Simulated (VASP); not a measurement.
VASP runs on PbF₂ (space group Fm-3m) share one base input (PBE GGA, plane waves, VASP's PBE PAW potentials (set 64)) and change the settings named in each case.

**INCAR**
```
# general
SYSTEM  = PbF2
PREC    = Accurate
ENCUT   = 400   # plane-wave cut-off (eV)
LREAL   = F   # projection in real space or not
LASPH   = T   # aspherical one-centre terms

# electronic loop
EDIFF   = 1E-6
NELM    = 100   # most electronic steps
ALGO    = Normal   # blocked Davidson
LMAXMIX = 4

# smearing
ISMEAR  = 0
SIGMA   = 0.01

# functional
GGA     = PE   # PBE

# ions
ISIF    = 2   # forces and stress, cell fixed

# output
LWAVE   = F
LCHARG  = F
```

**POSCAR**
```
PbF2
1
    0.0000000000     2.9192010000     2.9192010000
    2.9192010000     0.0000000000     2.9192010000
    2.9192010000     2.9192010000     0.0000000000
Pb F
1 2
Direct
  0.0000000000   0.0000000000   0.0000000000
  0.7500000000   0.7500000000   0.7500000000
  0.2500000000   0.2500000000   0.2500000000
```

### KPOINTS
```
Automatic
0
G
10 10 10
```

POTCAR, in this order: Pb_d F (PBE.64 set). Program: vasp_std.

| change | E(σ→0) (eV/atom) | pressure (GPa) |
|---|---|---|
| base run | -4.7672 | -0.77 |
| GGA = PS | -4.9837 | -4.97 |
| GGA_COMPAT = .FALSE., LNONCOLLINEAR = .TRUE., LSORBIT = .TRUE., MAGMOM = 0.0 0.0 0.0 0.0 0.0 0.0 0.0 0.0 0.0, program vasp_ncl | -4.8590 | -0.89 |
| KPOINTS 3×3×3 Γ-centred mesh | -4.7629 | -1.01 |
 Energies of different potentials or functionals have different zeros.  Unless said otherwise, spin-orbit coupling is left out, though it shifts the bands of the heavy elements here. At 400 eV the pressure can carry a Pulay error.

Left out are runs that ran out of time, are held back, or changed the cell or the kind of run, fixed moments of cells without a moment, rows past the twelfth, gaps on odd meshes, pressures of charged cells and columns that move by less than the noise.

The structure comes from a computed database's PbF2 entry; how it stands against other phases isn't given here. The cell was not relaxed at this level, its lattice was scaled by up to 2.5 %.
